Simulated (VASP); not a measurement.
All values below come from HSE06 screened hybrid, VASP's PBE PAW potentials (set 64) (plane waves; VASP 6.6.1).

A VASP calculation is set up with these files.

**INCAR**
```
SYSTEM = SiO2
PREC = Accurate
ENCUT = 400
EDIFF = 1E-6
NELM = 100
ALGO = Normal
LREAL = .FALSE.
LASPH = .TRUE.
ISMEAR = 0
SIGMA = 0.01
GGA = PE
HFSCREEN = 0.2
AEXX = 0.25
LHFCALC = .TRUE.
PRECFOCK = Fast
ISYM = 3
LWAVE = .FALSE.
LCHARG = .FALSE.
ISIF = 2
```

**POSCAR**
```
SiO2
1.0
  4.2543360000   0.0000000000   0.0000000000
  0.0000000000   4.2543360000   0.0000000000
  0.0000000000   0.0000000000   2.7069570000
Si O
2 4
Cart
  2.1271680000   2.1271680000   1.3534785000
  0.0000000000   0.0000000000   0.0000000000
  2.9489355418   2.9489355418   0.0000000000
  1.3054004582   1.3054004582   0.0000000000
  3.4325684582   0.8217675418   1.3534785000
  0.8217675418   3.4325684582   1.3534785000
```

### KPOINTS
```
K-points
0
G
  4 4 6
```

POTCAR, in this order: Si O (PBE.64 set). Program: vasp_std.

Output of the run:

OSZICAR:
```
       N       E                     dE             d eps       ncg     rms          rms(c)
DAV:   1    -0.262775936694E+03   -0.26278E+03   -0.15867E+04   976   0.124E+03
DAV:   2    -0.443852045891E+03   -0.18108E+03   -0.17247E+03  1296   0.286E+02
DAV:   3    -0.449994476811E+03   -0.61424E+01   -0.61238E+01  1152   0.574E+01
DAV:   4    -0.450042889368E+03   -0.48413E-01   -0.48367E-01  1124   0.585E+00
DAV:   5    -0.629717849636E+02    0.38707E+03   -0.35093E+00  1056   0.167E+01    0.190E+01
DAV:   6    -0.569315695136E+02    0.60402E+01   -0.17151E+01  1044   0.310E+01    0.108E+01
DAV:   7    -0.574414563240E+02   -0.50989E+00   -0.30041E+00  1080   0.116E+01    0.505E+00
DAV:   8    -0.574244729738E+02    0.16983E-01   -0.50087E-02  1116   0.201E+00    0.253E+00
DAV:   9    -0.574017007107E+02    0.22772E-01   -0.60159E-02  1096   0.208E+00    0.121E+00
DAV:  10    -0.574012571625E+02    0.44355E-03   -0.81100E-03  1100   0.778E-01    0.681E-01
DAV:  11    -0.574005551673E+02    0.70200E-03   -0.43943E-04  1112   0.220E-01    0.401E-01
DAV:  12    -0.574004019207E+02    0.15325E-03   -0.39893E-04  1104   0.166E-01    0.236E-01
DAV:  13    -0.574004173234E+02   -0.15403E-04   -0.92091E-05  1112   0.919E-02    0.141E-01
DAV:  14    -0.574004380113E+02   -0.20688E-04   -0.26296E-05  1100   0.577E-02    0.856E-02
DAV:  15    -0.574004522380E+02   -0.14227E-04   -0.11362E-05  1104   0.387E-02    0.525E-02
DAV:  16    -0.574004603020E+02   -0.80639E-05   -0.44501E-06  1088   0.238E-02    0.327E-02
DAV:  17    -0.574004643218E+02   -0.40199E-05   -0.17726E-06   716   0.150E-02    0.206E-02
DAV:  18    -0.574004662579E+02   -0.19361E-05   -0.90142E-07   616   0.111E-02    0.132E-02
DAV:  19    -0.574004671554E+02   -0.89750E-06   -0.32532E-07   596   0.654E-03
   1 F= -.57400467E+02 E0= -.57400467E+02  d E =-.207733E-33
```

OUTCAR:
```
------------------------ aborting loop because EDIFF is reached ----------------------------------------
  FORCE on cell =-STRESS in cart. coord.  units (eV):
  Direction    XX          YY          ZZ          XY          YZ          ZX
  --------------------------------------------------------------------------------------
  Total       -6.7356332     -6.7356332     -7.6334257      0.0000000      0.0000000      0.0000000
  in kB     -220.2642827   -220.2642827   -249.6233085      0.0000000      0.0000000      0.0000000
  external PRESSURE =    -230.0506246 kB  Pullay stress =       0.0000000 kB
  volume of cell :       48.99
      direct lattice vectors                 reciprocal lattice vectors
     4.254336000  0.000000000  0.000000000     0.235054307  0.000000000  0.000000000
     0.000000000  4.254336000  0.000000000     0.000000000  0.235054307  0.000000000
     0.000000000  0.000000000  2.706957000     0.000000000  0.000000000  0.369418502
 POSITION                                       TOTAL-FORCE (eV/Angst)
 -----------------------------------------------------------------------------------
      2.12717      2.12717      1.35348         0.000000      0.000000      0.000000
      0.00000      0.00000      0.00000         0.000000      0.000000      0.000000
      2.94894      2.94894      0.00000        -0.200002     -0.200002     -0.000000
      1.30540      1.30540      0.00000         0.200002      0.200002      0.000000
      3.43257      0.82177      1.35348         0.200002     -0.200002     -0.000000
      0.82177      3.43257      1.35348        -0.200002      0.200002      0.000000
 -----------------------------------------------------------------------------------
    total drift:                                0.000120      0.000096      0.000001
  FREE ENERGIE OF THE ION-ELECTRON SYSTEM (eV)
  ---------------------------------------------------
  free  energy   TOTEN  =       -57.4004671554 eV

  energy  without entropy=      -57.4004671554  energy(sigma->0) =      -57.40046716

  exchange ACFDT corr.  =         0.00000000  see jH, gK, PRB 81, 115126
```
(Selected blocks of OUTCAR.)

At this cut-off the stress carries a Pulay error, which pulls relaxed volumes low.

The structure is stishovite, the rutile-type high-pressure phase of SiO2, taken from a computed database with its cell scaled; how it stands against other phases isn't given here. The cell was not relaxed at this level. The run is one of a series of settings (KPOINTS 4×4×6 Γ-centred mesh against the base run), some of them coarse on purpose.
